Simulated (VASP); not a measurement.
Level of theory: LDA (Ceperley-Alder, Perdew-Zunger), VASP's LDA PAW potentials (set 64) (plane waves; VASP).

VASP ran on this input.

**INCAR**
```
SYSTEM = PbS
PREC = Accurate
ENCUT = 500
EDIFF = 1E-6
NELM = 100
ALGO = Normal
LREAL = .FALSE.
LASPH = .TRUE.
ISMEAR = 0
SIGMA = 0.05
LMAXMIX = 4
LWAVE = .FALSE.
LCHARG = .FALSE.
IBRION = 2
ISIF = 3
NSW = 40
EDIFFG = -0.02
PSTRESS = 50
```

**POSCAR**
```
PbS
1.0
  0.0000000000   2.9227693171   2.9227693171
  2.9227693171   0.0000000000   2.9227693171
  2.9227693171   2.9227693171   0.0000000000
Pb S
1 1
Direct
  0.0000000000   0.0000000000   0.0000000000
  0.5000000000   0.5000000000   0.5000000000
```

**KPOINTS**
```
kpoints
0
G
8 8 8
0 0 0
```

POTCAR, in this order: Pb_d S (LDA.64 set). Program: vasp_std.

Energy and stress use the plane-wave basis of the starting cell. Unless said otherwise, spin-orbit coupling is left out, though it shifts the bands of the heavy elements here.

Q: What does the run give for the energy per atom (σ→0), volume per atom, band gap (on the k-mesh)?

A: 
The energy per atom (σ→0) is -4.976 eV/atom. The band gap (on the k-mesh) is 0.26 eV and the volume per atom is 23.32 Å³/atom.

File OSZICAR:
```
...
DAV:   2    -0.100065905370E+02    0.33732E+00   -0.74413E-01   998   0.166E+01    0.127E+00
DAV:   3    -0.995118461495E+01    0.55406E-01   -0.23653E-01  1016   0.938E+00    0.258E-01
DAV:   4    -0.995142960063E+01   -0.24499E-03   -0.56586E-03   812   0.774E-01    0.124E-01
DAV:   5    -0.995144293219E+01   -0.13332E-04   -0.37929E-04  1122   0.239E-01    0.512E-02
DAV:   6    -0.995145323344E+01   -0.10301E-04   -0.52606E-05  1186   0.741E-02    0.116E-02
DAV:   7    -0.995145121621E+01    0.20172E-05   -0.30886E-06   830   0.147E-02    0.383E-03
DAV:   8    -0.995145098538E+01    0.23083E-06   -0.15095E-06   798   0.125E-02
   3 F= -.84959441E+01 E0= -.84959438E+01  d E =-.550815E-01
```

The compound is PbS in the rock salt structure. This run relaxes it under an external pressure of 5 GPa. Symmetry was kept, so distortions that lower it aren't found. The gap is the one at L, the smallest on the 8×8×8 mesh, and doesn't prove an insulator: pressure closes the gap of PbS at L and then inverts the band edges, and without spin-orbit coupling inverted bands can cross between mesh points. A fine band path around L would tell.
